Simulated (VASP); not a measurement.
A VASP calculation is set up with these files.

POSCAR:
```
LiF
1
    0.0000000000     2.0150000000     2.0150000000
    2.0150000000     0.0000000000     2.0150000000
    2.0150000000     2.0150000000     0.0000000000
Li F
1 1
Direct
 -0.0173697270   0.0173697270   0.0421836228
  0.5000000000   0.5000000000   0.5000000000
```

INCAR:
```
SYSTEM = LiF
PREC = Accurate
ENCUT = 520
EDIFF = 1E-6
NELM = 100
ALGO = Normal
LREAL = .FALSE.
LASPH = .TRUE.
ISMEAR = 0
SIGMA = 0.05
GGA = PE
LWAVE = .FALSE.
LCHARG = .FALSE.
ISIF = 2
IBRION = 2
NSW = 2
EDIFFG = -0.01
```

**KPOINTS**
```
Automatic mesh
0
Gamma
9 9 9
0 0 0
```

POTCAR, in this order: Li_sv F (PBE.64 set). Program: vasp_std.

Task: Does this input run properly? What does VASP do?

Result: There is a fault: NSW is too small for the relaxation to finish. Convergence was not reached. Against the sound run, the energy per atom (σ→0) rises by 0.005 eV/atom; the pressure rises by 0.47 GPa; the band gap drops by 0.02 eV.

standard output:
```
 POSCAR found type information on POSCAR LiF
 POSCAR found :  2 types and       2 ions
 Reading from existing POTCAR
 Reading from existing POTCAR
 LDA part: xc-table for (Slater+PW92), standard interpolation
 POSCAR, INCAR and KPOINTS ok, starting setup
 WAVECAR not read
 entering main loop
       N       E                     dE             d eps       ncg     rms          rms(c)
DAV:   1     0.315604217747E+02    0.31560E+02   -0.57731E+03  3866   0.113E+03
DAV:   2    -0.896550275248E+01   -0.40526E+02   -0.39822E+02  4038   0.208E+02
DAV:   3    -0.101266986671E+02   -0.11612E+01   -0.11589E+01  5096   0.335E+01
DAV:   4    -0.101414226364E+02   -0.14724E-01   -0.14713E-01  4777   0.349E+00
DAV:   5    -0.101415272124E+02   -0.10458E-03   -0.10458E-03  4888   0.194E-01    0.457E+00
DAV:   6    -0.961150805946E+01    0.53002E+00   -0.28542E+00  3771   0.132E+01    0.140E+00
DAV:   7    -0.961597330633E+01   -0.44652E-02   -0.20531E-02  4929   0.158E+00    0.860E-01
DAV:   8    -0.962301303070E+01   -0.70397E-02   -0.16669E-02  5073   0.169E+00    0.103E-01
DAV:   9    -0.962309021977E+01   -0.77189E-04   -0.88290E-04  4096   0.329E-01    0.426E-02
DAV:  10    -0.962316235684E+01   -0.72137E-04   -0.15058E-04  4035   0.118E-01    0.617E-03
DAV:  11    -0.962316417635E+01   -0.18195E-05   -0.26397E-06  5465   0.225E-02    0.214E-03
DAV:  12    -0.962316414143E+01    0.34926E-07   -0.49513E-07  3802   0.874E-03
   1 F= -.96231641E+01 E0= -.96231641E+01  d E =-.962316E+01
 bond charge predicted
       N       E                     dE             d eps       ncg     rms          rms(c)
DAV:   1    -0.962671186974E+01   -0.35477E-02   -0.15587E+00  3714   0.148E+01    0.105E-01
DAV:   2    -0.962817879245E+01   -0.14669E-02   -0.15409E-02  4120   0.151E+00    0.551E-02
DAV:   3    -0.962812238247E+01    0.56410E-04   -0.65603E-05  5529   0.117E-01    0.309E-02
DAV:   4    -0.962810516730E+01    0.17215E-04   -0.89221E-05  4126   0.124E-01    0.642E-03
DAV:   5    -0.962810602816E+01   -0.86085E-06   -0.92685E-06  3956   0.321E-02
   2 F= -.96281060E+01 E0= -.96281060E+01  d E =-.494189E-02
 ZBRENT: can't locate minimum, use default step
 trial-energy change:   -0.004942  1 .order   -0.004952   -0.005519   -0.004385
```

OUTCAR:
```
------------------------ aborting loop because EDIFF is reached ----------------------------------------
  FORCE on cell =-STRESS in cart. coord.  units (eV):
  Direction    XX          YY          ZZ          XY          YZ          ZX
  --------------------------------------------------------------------------------------
  Total        0.2998409      0.1761905      0.1487071     -0.0075122      0.0000000      0.0000000
  in kB       29.3593368     17.2519435     14.5608674     -0.7355634      0.0000000      0.0000000
  external PRESSURE =      20.3907159 kB  Pullay stress =       0.0000000 kB
  volume of cell :       16.36
      direct lattice vectors                 reciprocal lattice vectors
     0.000000000  2.015000000  2.015000000    -0.248138958  0.248138958  0.248138958
     2.015000000  0.000000000  2.015000000     0.248138958 -0.248138958  0.248138958
     2.015000000  2.015000000  0.000000000     0.248138958  0.248138958 -0.248138958
  FREE ENERGIE OF THE ION-ELECTRON SYSTEM (eV)
  ---------------------------------------------------
  free  energy   TOTEN  =        -9.6281060282 eV

  energy  without entropy=       -9.6281060282  energy(sigma->0) =       -9.62810603
```
(Selected blocks of OUTCAR.)

To mend it, set NSW = 40.

The mended run (PBE GGA, plane waves, VASP's PBE PAW potentials (set 64)) converges, and its OSZICAR ends with
```
   6 F= -.96379003E+01 E0= -.96379003E+01  d E =-.257636E-04
```

The compound is LiF in the rock salt structure. In the starting cell atoms are displaced from their ideal sites.
